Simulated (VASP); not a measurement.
All values below come from PBE GGA, VASP's PBE PAW potentials (set 64) (plane waves; VASP).

The input files of a VASP run:

### KPOINTS
```
Automatic mesh
0
Gamma
5 4 1
0 0 0
```

### INCAR
```
EDIFF = 1E-6   # SCF stop (eV)
ALGO = Normal   # blocked Davidson
LASPH = .TRUE.   # aspherical one-centre terms
GGA = PE   # PBE
LREAL = Auto
LWAVE = .FALSE.
LMAXMIX = 4
LVHAR = .TRUE.
LCHARG = .FALSE.
SIGMA = 0.05   # width (eV)
LORBIT = 11   # lm-projected
PREC = Normal
NELM = 100
DIPOL = 0.5 0.5 0.5
SYSTEM = PbF2(110) slab
LDIPOL = .TRUE.
ENCUT = 450
ISMEAR = 0   # Gaussian
IDIPOL = 3
NELMIN = 4
```

### POSCAR
```
PbF2(110) slab
1
    4.2392295280     0.0000000000     0.0000000000
    0.0000000000     5.9951762925     0.0000000000
    0.0000000000     0.0000000000    32.0962531930
Pb F
8 16
Direct
  0.0000000000   0.0000000000   0.2728848865
  0.5000000000   0.5000000000   0.3296556374
  0.0000000000   0.0000000000   0.4020195065
  0.5000000000   0.5000000000   0.4666843708
  0.0000000000   0.0000000000   0.5333156292
  0.5000000000   0.5000000000   0.5979804935
  0.0000000000   0.0000000000   0.6703443626
  0.5000000000   0.5000000000   0.7271151135
  0.5000000000   0.2341548667   0.2710977759
  0.0000000000   0.2391338018   0.3327911843
  0.0000000000   0.7608661982   0.3327911843
  0.5000000000   0.7658451333   0.2710977759
  0.5000000000   0.2485641748   0.4011429290
  0.0000000000   0.2494965566   0.4669278554
  0.0000000000   0.7505034434   0.4669278554
  0.5000000000   0.7514358252   0.4011429290
  0.5000000000   0.2505034434   0.5330721446
  0.0000000000   0.2514358252   0.5988570710
  0.0000000000   0.7485641748   0.5988570710
  0.5000000000   0.7494965566   0.5330721446
  0.5000000000   0.2608661982   0.6672088157
  0.0000000000   0.2658451333   0.7289022241
  0.0000000000   0.7341548667   0.7289022241
  0.5000000000   0.7391338018   0.6672088157
```

POTCAR, in this order: Pb_d F (PBE.64 set). Program: vasp_std. Read from the step before: WAVECAR.

The resulting files:

**OUTCAR**
```
 ion  position               nearest neighbor table
   1  0.000  0.000  0.273-  10 2.40  11 2.40   9 2.54  12 2.54   9 2.54  12 2.54   2 4.10   2 4.10
                             2 4.10   2 4.10
   2  0.500  0.500  0.330-   9 2.46  12 2.46  11 2.64  10 2.64  10 2.64  11 2.64  13 2.75  16 2.75
                             1 4.10   1 4.10   1 4.10   1 4.10
   3  0.000  0.000  0.402-  14 2.56  15 2.56  13 2.59  16 2.59  13 2.59  16 2.59  10 2.64  11 2.64
  LATTYP: Found a simple orthorhombic cell.
 ALAT       =     4.2392295280
 B/A-ratio  =     1.4142136567
 C/A-ratio  =     7.5712468459
 Subroutine PRICEL returns:
 Original cell was already a primitive cell.
 Subroutine GETGRP returns: Found  8 space group operations
The static configuration has the point symmetry C_2v.
 The point group associated with its full space group is D_2h.
The dynamic configuration has the point symmetry C_2v.
 Subroutine INISYM returns: Found  8 space group operations
 Subroutine IBZKPT returns following result:
 Found      9 irreducible k-points:

 Following reciprocal coordinates:
            Coordinates               Weight
  0.000000  0.000000  0.000000      1.000000
  0.200000  0.000000  0.000000      2.000000
  0.400000  0.000000  0.000000      2.000000
...
```

**OSZICAR**
```
       N       E                     dE             d eps       ncg     rms          rms(c)
DAV:   1    -0.114132043359E+03   -0.11413E+03   -0.27797E-06  2040   0.850E-03    0.185E-03
DAV:   2    -0.114132043337E+03    0.21711E-07   -0.37363E-07  1768   0.506E-03    0.581E-04
DAV:   3    -0.114132043386E+03   -0.48560E-07   -0.27649E-07  1624   0.266E-03    0.401E-04
DAV:   4    -0.114132043388E+03   -0.26230E-08   -0.77308E-08  1536   0.196E-03
   1 F= -.11413204E+03 E0= -.11413204E+03  d E =-.115504E-19
```

File OUTCAR:
```
------------------------ aborting loop because EDIFF is reached ----------------------------------------
  FORCE on cell =-STRESS in cart. coord.  units (eV):
  Direction    XX          YY          ZZ          XY          YZ          ZX
  --------------------------------------------------------------------------------------
  Total       -6.7829568     -5.3388842     -5.8664307      0.0000000      0.0000000      0.0000000
  in kB      -13.3225207    -10.4861933    -11.5223564      0.0000000      0.0000000      0.0000000
  external PRESSURE =     -11.7770235 kB  Pullay stress =       0.0000000 kB
  volume of cell :      815.72
      direct lattice vectors                 reciprocal lattice vectors
     4.239229528  0.000000000  0.000000000     0.235891922  0.000000000  0.000000000
     0.000000000  5.995176293  0.000000000     0.000000000  0.166800766  0.000000000
     0.000000000  0.000000000 32.096253193     0.000000000  0.000000000  0.031156285
 POSITION                                       TOTAL-FORCE (eV/Angst)
 -----------------------------------------------------------------------------------
      0.00000      0.00000      8.75858        -0.000000      0.000000     -0.111930
      2.11961      2.99759     10.58071        -0.000000      0.000000      0.028088
      0.00000      0.00000     12.90332        -0.000000      0.000000      0.133330
      2.11961      2.99759     14.97882        -0.000000      0.000000     -0.170031
      0.00000      0.00000     17.11743        -0.000000      0.000000      0.170031
      2.11961      2.99759     19.19293        -0.000000      0.000000     -0.133330
      0.00000      0.00000     21.51554        -0.000000      0.000000     -0.028088
      2.11961      2.99759     23.33767        -0.000000      0.000000      0.111930
      2.11961      1.40380      8.70122        -0.000000      0.100206      0.151501
      0.00000      1.43365     10.68135        -0.000000      0.071615     -0.115153
      0.00000      4.56153     10.68135        -0.000000     -0.071615     -0.115153
      2.11961      4.59138      8.70122         0.000000     -0.100206      0.151501
      2.11961      1.49019     12.87519        -0.000000      0.015075     -0.003376
      0.00000      1.49578     14.98663        -0.000000     -0.008175     -0.010363
      0.00000      4.49940     14.98663        -0.000000      0.008175     -0.010363
      2.11961      4.50499     12.87519        -0.000000     -0.015075     -0.003376
      2.11961      1.50181     17.10962        -0.000000      0.008175      0.010363
      0.00000      1.50740     19.22107        -0.000000     -0.015075      0.003376
      0.00000      4.48777     19.22107        -0.000000      0.015075      0.003376
      2.11961      4.49336     17.10962        -0.000000     -0.008175      0.010363
      2.11961      1.56394     21.41490        -0.000000     -0.071615      0.115153
      0.00000      1.59379     23.39503        -0.000000     -0.100206     -0.151501
      0.00000      4.40139     23.39503        -0.000000      0.100206     -0.151501
      2.11961      4.43124     21.41490        -0.000000      0.071615      0.115153
 -----------------------------------------------------------------------------------
    total drift:                                0.000000      0.000000      0.000000
  FREE ENERGIE OF THE ION-ELECTRON SYSTEM (eV)
  ---------------------------------------------------
  free  energy   TOTEN  =      -114.1320433884 eV

  energy  without entropy=     -114.1320433884  energy(sigma->0) =     -114.13204339

 total charge

# of ion       s       p       d       tot
------------------------------------------
    1        1.510   0.324   9.866  11.699
    2        1.545   0.278   9.861  11.684
    3        1.550   0.274   9.862  11.686
    4        1.551   0.273   9.862  11.686
    5        1.551   0.273   9.862  11.686
    6        1.550   0.274   9.862  11.686
    7        1.545   0.278   9.861  11.684
    8        1.510   0.324   9.866  11.699
    9        1.755   4.320   0.000   6.074
   10        1.755   4.327   0.000   6.082
   11        1.755   4.327   0.000   6.082
   12        1.755   4.320   0.000   6.074
   13        1.754   4.322   0.000   6.075
   14        1.755   4.326   0.000   6.080
   15        1.755   4.326   0.000   6.080
   16        1.754   4.322   0.000   6.075
   17        1.755   4.326   0.000   6.080
   18        1.754   4.322   0.000   6.075
   19        1.754   4.322   0.000   6.075
   20        1.755   4.326   0.000   6.080
   21        1.755   4.327   0.000   6.082
   22        1.755   4.320   0.000   6.074
   23        1.755   4.320   0.000   6.074
   24        1.755   4.327   0.000   6.082
--------------------------------------------------
tot         40.386  71.473  78.900 190.759
```
(Selected blocks of OUTCAR.)

File OUTCAR:
```
 val. band max:       -2.2990386976   @ k =   0.4000   0.2500   0.0000

 cond. band min:       1.9873939267   @ k =   0.4000   0.0000   0.0000


 Fermi energy:        -1.9787937468

 k-point     1 :       0.0000    0.0000    0.0000
  band No.  band energies     occupation
      1     -23.4272      2.00000
      2     -23.4266      2.00000
      3     -23.2191      2.00000
      4     -23.2189      2.00000
      5     -23.0735      2.00000
      6     -22.9056      2.00000
      7     -22.8553      2.00000
      8     -22.7236      2.00000
      9     -22.6759      2.00000
     10     -22.6701      2.00000
     11     -22.6526      2.00000
     12     -22.6523      2.00000
     13     -22.4955      2.00000
     14     -22.4762      2.00000
     15     -22.4242      2.00000
     16     -22.4235      2.00000
     17     -16.9418      2.00000
     18     -16.9418      2.00000
     19     -16.9144      2.00000
     20     -16.9141      2.00000
     21     -16.8906      2.00000
     22     -16.8906      2.00000
     23     -16.8883      2.00000
     24     -16.8883      2.00000
     25     -16.8715      2.00000
     26     -16.8715      2.00000
     27     -16.8078      2.00000
     28     -16.8078      2.00000
     29     -16.8061      2.00000
     30     -16.8061      2.00000
     31     -16.7937      2.00000
     32     -16.7937      2.00000
     33     -16.7199      2.00000
     34     -16.7189      2.00000
     35     -16.7093      2.00000
     36     -16.7054      2.00000
     37     -16.6788      2.00000
     38     -16.6776      2.00000
     39     -16.6776      2.00000
     40     -16.6628      2.00000
     41     -16.6617      2.00000
     42     -16.6582      2.00000
     43     -16.6565      2.00000
     44     -16.6547      2.00000
     45     -16.6544      2.00000
     46     -16.6356      2.00000
     47     -16.6345      2.00000
     48     -16.6326      2.00000
     49     -16.6302      2.00000
     50     -16.6218      2.00000
     51     -16.6185      2.00000
...
```

This is a static run at fixed atoms: the SCF cycle converged, but the geometry is not fully relaxed at this level, with forces of up to 0.18 eV/Å.  At this cut-off the stress carries a Pulay error, which pulls relaxed volumes low. Unless said otherwise, spin-orbit coupling is left out, though it shifts the bands of the heavy elements here.

The cell is a thin slab with vacuum, built from PbF2 (fluorite, the β form): (110) face.
